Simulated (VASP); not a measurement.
# Si2Ni: structure and properties in VASP, part 2 of 8

What structure and properties does optB86b-vdW + U give Si2Ni, and how near are they to the measured ones? The start is a cell from a database of measured crystal structures.

VASP 6.6.1, plane waves and PAW; the level of theory is named at each step.

Still holding for the runs below: A U on the itinerant d states of such a compound is hard to justify; it moves the bands at the Fermi level.

So far. Step 2 (Magnetic order: ferromagnetic): The moments fall under 0.1 μB, and the mesh shows no gap.

## 3. Magnetic order: antiferromagnetic, q = (0, 0, 1/2)

This step: optB86b-vdW, DFT+U (Ni d 5 eV), spin-polarised from an antiferromagnetic start; plane waves and PAW (Si, Ni) (VASP 6.6.1).

System of this step: Si2Ni. The structure is cubic, space group Fm-3m (No. 225). Conventional cell: a = 5.406 Å, b = 5.406 Å, c = 5.406 Å, α = 90.00°, β = 90.00°, γ = 90.00°. Nearest to Si lie 4 Ni at 2.34 Å. Ni has 8 Si at 2.34 Å nearest. Farther neighbours are not listed.

Next, a pattern with opposite moments, which needs a doubled cell; q is given in the reciprocal vectors of the primitive cell.

INCAR

```
SYSTEM = Si2Ni
PREC = Accurate
ENCUT = 400
EDIFF = 1E-06
NELM = 100
ISMEAR = 0
SIGMA = 0.05
LREAL = .FALSE.
ALGO = Normal
GGA = MK
AGGAC = 0
LUSE_VDW = .TRUE.
PARAM1 = 0.1234
PARAM2 = 1
LASPH = .TRUE.
NBANDS = 27
ISPIN = 2
MAGMOM = 0 0 0 0 1 -1
LDAU = .TRUE.
LDAUTYPE = 2
LDAUL = -1 2
LDAUU = 0 5
LDAUJ = 0 0
LDAUPRINT = 1
LMAXMIX = 4
LORBIT = 11
LWAVE = .FALSE.
LCHARG = .FALSE.
KPAR = 8
ISIF = 2
```

POSCAR

```
Si2Ni
1.0
    0.0000000000      2.7030000000      2.7030000000
    2.7030000000      0.0000000000      2.7030000000
    5.4060000000      5.4060000000      0.0000000000
Si Ni
4 2
Direct
    0.2500000000      0.2500000000      0.1250000000
    0.2500000000      0.2500000000      0.6250000000
    0.7500000000      0.7500000000      0.3750000000
    0.7500000000      0.7500000000      0.8750000000
    0.0000000000      0.0000000000      0.0000000000
    0.0000000000      0.0000000000      0.5000000000
```

KPOINTS

```
Automatic mesh
0
Gamma
7 7 7
0 0 0
```

The projector-augmented-wave data sets are Si and Ni (PBE family, release 64).

Run with:

```bash
> mpirun -np 8 vasp_std
```

The log of the run:

```text
[banner, memory and clock lines left out]
running    8 mpi-ranks, on    1 nodes
 distrk:  each k-point on    1 cores,    8 groups
 distr:  one band on    1 cores,    1 groups

 POSCAR found type information on POSCAR SiNi
 POSCAR found :  2 types and       6 ions
 [... a notice as in an earlier step ...]

 [... a notice as in an earlier step ...]

 [... a notice as in an earlier step ...]

 LDA part: xc-table for (Slater+PW92), standard interpolation
 POSCAR, INCAR and KPOINTS ok, starting setup
 FFT: planning ... GRIDC
 FFT: planning ... GRID_SOFT
 FFT: planning ... GRID
 WAVECAR not read
 entering main loop
       N       E                     dE             d eps       ncg     rms          rms(c)
DAV:   1     0.191058892313E+03    0.19106E+03   -0.13098E+04  4784   0.114E+03
DAV:   2    -0.695549914561E+01   -0.19801E+03   -0.18805E+03  4843   0.263E+02
DAV:   3    -0.200519761906E+02   -0.13096E+02   -0.12796E+02  5745   0.834E+01
DAV:   4    -0.203471949617E+02   -0.29522E+00   -0.29418E+00  5860   0.116E+01
DAV:   5    -0.203546110277E+02   -0.74161E-02   -0.74129E-02  6009   0.189E+00    0.180E+01
DAV:   6    -0.224057285893E+02   -0.20511E+01   -0.28255E+01  5375   0.990E+01    0.161E+01
DAV:   7    -0.192067301547E+02    0.31990E+01   -0.10785E+01  5728   0.721E+01    0.524E+00
DAV:   8    -0.192332475525E+02   -0.26517E-01   -0.11772E+00  7105   0.895E+00    0.297E+00
DAV:   9    -0.191612806904E+02    0.71967E-01   -0.22703E-01  5529   0.869E+00    0.639E-01
DAV:  10    -0.191655481357E+02   -0.42674E-02   -0.25734E-02  7296   0.253E+00    0.356E-01
DAV:  11    -0.191658631176E+02   -0.31498E-03   -0.32984E-03  7316   0.797E-01    0.161E-01
DAV:  12    -0.191661213888E+02   -0.25827E-03   -0.82167E-04  6951   0.705E-01    0.882E-02
DAV:  13    -0.191662036038E+02   -0.82215E-04   -0.15772E-04  6081   0.202E-01    0.324E-02
DAV:  14    -0.191662126868E+02   -0.90831E-05   -0.18946E-05  5455   0.406E-02    0.105E-02
DAV:  15    -0.191662139936E+02   -0.13068E-05   -0.17563E-06  4215   0.283E-02    0.442E-03
DAV:  16    -0.191662144100E+02   -0.41642E-06   -0.12692E-06  3639   0.111E-02
   1 F= -.19166214E+02 E0= -.19165277E+02  d E =-.187513E-02  mag=     0.0000
```

Wall time 81 s (8 MPI ranks of Intel Xeon Platinum 8488C (Sapphire Rapids), shared host); peak memory 4.2 GiB.

From OUTCAR (step 3):

```text
  LATTYP: Found a trigonal (rhomboedric) cell.
 ALAT       =     6.6209707747
 COS(alpha) =     0.8333333333

 Subroutine GETGRP returns: Found 12 space group operations
 (whereof 12 operations were pure point group operations)

The static configuration has the point symmetry D_3d.

 Found     44 irreducible k-points:

   k-points           NKPTS =     44   k-points in BZ     NKDIM =     44   number of bands    NBANDS=     27

   dimension x,y,z NGX =    28 NGY =   28 NGZ =   50
   dimension x,y,z NGXF=    56 NGYF=   56 NGZF=  100

   ENCUT  =  400.0 eV  29.40 Ry    5.42 a.u.   6.23  6.23 12.47*2*pi/ulx,y,z

   NELECT =      36.0000    total number of electrons

atom =   5  type =  2  l = 2

 onsite density matrix

spin component  1

  0.8567 -0.0001 -0.0000 -0.0001 -0.0000
 -0.0001  0.8567 -0.0000  0.0001  0.0000
 -0.0000 -0.0000  0.9090 -0.0000 -0.0000
 -0.0001  0.0001 -0.0000  0.8567 -0.0000
 -0.0000  0.0000 -0.0000 -0.0000  0.9090

spin component  2

  0.8566 -0.0001 -0.0000 -0.0001 -0.0000
 -0.0001  0.8566 -0.0000  0.0001  0.0000
 -0.0000 -0.0000  0.9090 -0.0000 -0.0000
 -0.0001  0.0001 -0.0000  0.8566 -0.0000
 -0.0000  0.0000 -0.0000 -0.0000  0.9090

 occupancies and eigenvectors

  o =  0.8565  v =  0.0000  0.0000  0.0000  0.0000  0.0000  0.7106  0.0071  0.0001  0.7035  0.0000      0.0000  0.0000  0.0000  0.0000  0.0000  0.0000  0.0000  0.0000  0.0000  0.0000
  o =  0.8565  v =  0.0000  0.0000  0.0000  0.0000  0.0000  0.4021  0.8165  0.0000 -0.4143 -0.0001      0.0000  0.0000  0.0000  0.0000  0.0000  0.0000  0.0000  0.0000  0.0000  0.0000
  o =  0.8565  v = -0.4179  0.3985 -0.0000 -0.8164 -0.0001  0.0000  0.0000  0.0000  0.0000  0.0000      0.0000  0.0000  0.0000  0.0000  0.0000  0.0000  0.0000  0.0000  0.0000  0.0000
  o =  0.8565  v =  0.7014  0.7126  0.0001 -0.0112 -0.0000  0.0000  0.0000  0.0000  0.0000  0.0000      0.0000  0.0000  0.0000  0.0000  0.0000  0.0000  0.0000  0.0000  0.0000  0.0000
  o =  0.8569  v =  0.0000  0.0000  0.0000  0.0000  0.0000 -0.5774  0.5774 -0.0000  0.5774 -0.0000      0.0000  0.0000  0.0000  0.0000  0.0000  0.0000  0.0000  0.0000  0.0000  0.0000
  o =  0.8569  v = -0.5774  0.5774  0.0000  0.5774 -0.0000  0.0000  0.0000  0.0000  0.0000  0.0000      0.0000  0.0000  0.0000  0.0000  0.0000  0.0000  0.0000  0.0000  0.0000  0.0000
  o =  0.9090  v =  0.0001  0.0000 -1.0000  0.0000 -0.0000  0.0000  0.0000  0.0000  0.0000  0.0000      0.0000  0.0000  0.0000  0.0000  0.0000  0.0000  0.0000  0.0000  0.0000  0.0000
  o =  0.9090  v =  0.0000  0.0001 -0.0000 -0.0001  1.0000  0.0000  0.0000  0.0000  0.0000  0.0000      0.0000  0.0000  0.0000  0.0000  0.0000  0.0000  0.0000  0.0000  0.0000  0.0000
  o =  0.9090  v =  0.0000  0.0000  0.0000  0.0000  0.0000  0.0001  0.0000 -1.0000  0.0000 -0.0000      0.0000  0.0000  0.0000  0.0000  0.0000  0.0000  0.0000  0.0000  0.0000  0.0000
  o =  0.9090  v =  0.0000  0.0000  0.0000  0.0000  0.0000  0.0000  0.0001 -0.0000 -0.0001  1.0000      0.0000  0.0000  0.0000  0.0000  0.0000  0.0000  0.0000  0.0000  0.0000  0.0000

atom =   6  type =  2  l = 2

 onsite density matrix

spin component  1

spin component  2

 occupancies and eigenvectors

  o =  0.8565  v =  0.6560 -0.0930  0.0001  0.7490  0.0000  0.0000  0.0000  0.0000  0.0000  0.0000      0.0000  0.0000  0.0000  0.0000  0.0000  0.0000  0.0000  0.0000  0.0000  0.0000
  o =  0.8565  v = -0.4862 -0.8112 -0.0000  0.3250  0.0001  0.0000  0.0000  0.0000  0.0000  0.0000      0.0000  0.0000  0.0000  0.0000  0.0000  0.0000  0.0000  0.0000  0.0000  0.0000
  o =  0.8565  v =  0.0000  0.0000  0.0000  0.0000  0.0000  0.7716  0.6171  0.0001  0.1545 -0.0000      0.0000  0.0000  0.0000  0.0000  0.0000  0.0000  0.0000  0.0000  0.0000  0.0000
  o =  0.8565  v =  0.0000  0.0000  0.0000  0.0000  0.0000 -0.2671  0.5346 -0.0000 -0.8018 -0.0001      0.0000  0.0000  0.0000  0.0000  0.0000  0.0000  0.0000  0.0000  0.0000  0.0000
  o =  0.8569  v = -0.5774  0.5774  0.0000  0.5774 -0.0000  0.0000  0.0000  0.0000  0.0000  0.0000      0.0000  0.0000  0.0000  0.0000  0.0000  0.0000  0.0000  0.0000  0.0000  0.0000
  o =  0.8569  v =  0.0000  0.0000  0.0000  0.0000  0.0000 -0.5774  0.5774  0.0000  0.5774 -0.0000      0.0000  0.0000  0.0000  0.0000  0.0000  0.0000  0.0000  0.0000  0.0000  0.0000
  o =  0.9090  v =  0.0000  0.0000  0.0000  0.0000  0.0000  0.0001  0.0000 -1.0000  0.0000 -0.0000      0.0000  0.0000  0.0000  0.0000  0.0000  0.0000  0.0000  0.0000  0.0000  0.0000
  o =  0.9090  v =  0.0000  0.0000  0.0000  0.0000  0.0000  0.0000  0.0001 -0.0000 -0.0001  1.0000      0.0000  0.0000  0.0000  0.0000  0.0000  0.0000  0.0000  0.0000  0.0000  0.0000
  o =  0.9090  v =  0.0001  0.0000 -1.0000  0.0000 -0.0000  0.0000  0.0000  0.0000  0.0000  0.0000      0.0000  0.0000  0.0000  0.0000  0.0000  0.0000  0.0000  0.0000  0.0000  0.0000
  o =  0.9090  v =  0.0000  0.0001 -0.0000 -0.0001  1.0000  0.0000  0.0000  0.0000  0.0000  0.0000      0.0000  0.0000  0.0000  0.0000  0.0000  0.0000  0.0000  0.0000  0.0000  0.0000

 E-fermi :  10.0570

 spin component 1
 k-point     1 :       0.0000    0.0000    0.0000
  band No.  band energies     occupation
    ...
     12       6.1897      1.00000
     13       6.1897      1.00000
     14       8.9758      1.00000
     15       8.9758      1.00000
     16       9.9695      0.99332
     17      11.7598      0.00000
     18      11.7598      0.00000
     19      11.7600      0.00000
     20      11.8554      0.00000
     21      11.8554      0.00000
    ...

 k-point     2 :       0.1429    0.0000    0.0000
  band No.  band energies     occupation
    ...
     12       6.1561      1.00000
     13       6.1895      1.00000
     14       7.9857      1.00000
     15       8.3167      1.00000
     16       9.0085      1.00000
     17      10.8082      0.00000
     18      10.9544      0.00000
     19      10.9562      0.00000
     20      10.9731      0.00000
     21      12.8448      0.00000
    ...

 k-point     3 :       0.2857    0.0000    0.0000
  band No.  band energies     occupation
    ...
     14       7.1479      1.00000
     15       7.1700      1.00000
     16       7.2891      1.00000
     17       9.9093      0.99999
     18       9.9124      0.99998
     19      10.1712      0.00062
     20      11.5495      0.00000
     21      12.3996      0.00000
     22      12.4013      0.00000
     23      13.4974      0.00000
    ...

 k-point     4 :       0.4286    0.0000    0.0000
  band No.  band energies     occupation
    ...
     15       6.4627      1.00000
     16       6.5728      1.00000
     17       9.1022      1.00000
     18       9.1060      1.00000
     19       9.6128      1.00000
     20      11.7977      0.00000
     21      11.9122      0.00000
     22      11.9146      0.00000
     23      12.0118      0.00000
     24      12.9374      0.00000
    ...

Total vdW correction in eV:      5.2113890

  Total       -1.4787010     -1.4787010     -1.4787010     -0.0005051      0.0005051      0.0005051
  in kB      -29.9911291    -29.9911291    -29.9911291     -0.0102437      0.0102437      0.0102437
  external PRESSURE =     -29.9911291 kB  Pullay stress =       0.0000000 kB

  energy-cutoff  :      400.00
  volume of cell :       78.99
      direct lattice vectors                 reciprocal lattice vectors
     0.000000000  2.703000000  2.703000000    -0.184979652  0.184979652  0.184979652
     2.703000000  0.000000000  2.703000000     0.184979652 -0.184979652  0.184979652
     5.406000000  5.406000000  0.000000000     0.092489826  0.092489826 -0.092489826

 POSITION                                       TOTAL-FORCE (eV/Angst)
 -----------------------------------------------------------------------------------
      1.35150      1.35150      1.35150         0.006684      0.006684     -0.006684
      4.05450      4.05450      1.35150         0.006684      0.006684     -0.006684
      4.05450      4.05450      4.05450        -0.006684     -0.006684      0.006684
      6.75750      6.75750      4.05450        -0.006684     -0.006684      0.006684
      0.00000      0.00000      0.00000        -0.000000     -0.000000     -0.000000
      2.70300      2.70300      0.00000        -0.000000     -0.000000     -0.000000
 -----------------------------------------------------------------------------------
    total drift:                               -0.000000      0.000000      0.000000

  FREE ENERGIE OF THE ION-ELECTRON SYSTEM (eV)
  ---------------------------------------------------
  free  energy   TOTEN  =       -19.1662144100 eV

  energy  without entropy=      -19.1643392849  energy(sigma->0) =      -19.16527685

Total vdW correction in eV:      5.2113814

 total charge
# of ion       s       p       d       tot
------------------------------------------
    1        0.747   0.834   0.000   1.580
    2        0.747   0.834   0.000   1.580
    3        0.747   0.834   0.000   1.580
    4        0.747   0.834   0.000   1.580
    5        0.536   0.753   8.736  10.024
    6        0.536   0.753   8.736  10.024
--------------------------------------------------
tot          4.058   4.840  17.472  26.369

 magnetization (x)
# of ion       s       p       d       tot
------------------------------------------
    1        0.000  -0.000   0.000   0.000
    2       -0.000   0.000   0.000  -0.000
    3       -0.000   0.000   0.000  -0.000
    4        0.000  -0.000   0.000   0.000
    5       -0.000  -0.000   0.000   0.000
    6        0.000   0.000  -0.000  -0.000
--------------------------------------------------
tot          0.000   0.000   0.000   0.000

[... 6 further parts left out ...]
```

At this level the cell is under a tension of 3.0 GPa, so at these settings it is away from equilibrium.

Numbers from this step:

```yaml
scf_cycles: 16
electrons: 36
bands: 27
irreducible_k_points: 44
symmetry_operations: 12
free_energy_toten: -19.17 eV
energy_at_zero_smearing: -19.17 eV
fermi_energy: 10.06 eV
pressure: -2.999 GPa
```

The spin moment in the PAW sphere vanishes on all atoms.

The energy lies -1.3 meV an atom from the first pattern, a difference of sampling, since both runs hold the same state. The moments fall under 0.1 μB, and the mesh shows no gap.

[end of part 2 of 8]

[Lines on the potential files, build, host, timing and source positions are cut from VASP's logs without a mark.]

[Logs are printed without paths, hosts, clocks, repeated set-up lines and the standing remarks that a program may print on its own settings, such as how far it seeks lower states.]

[Hosts, paths, dates, database ids (printed as entryN), source tags and the programs' standing remarks are cut or masked in the printed files.]

[A measured line is paired with the nearest computed mode of its activity, which favours agreement.]

[In band tables of VASP the shares of atoms and orbitals are scaled to a sum of 1 inside the atoms' spheres.]
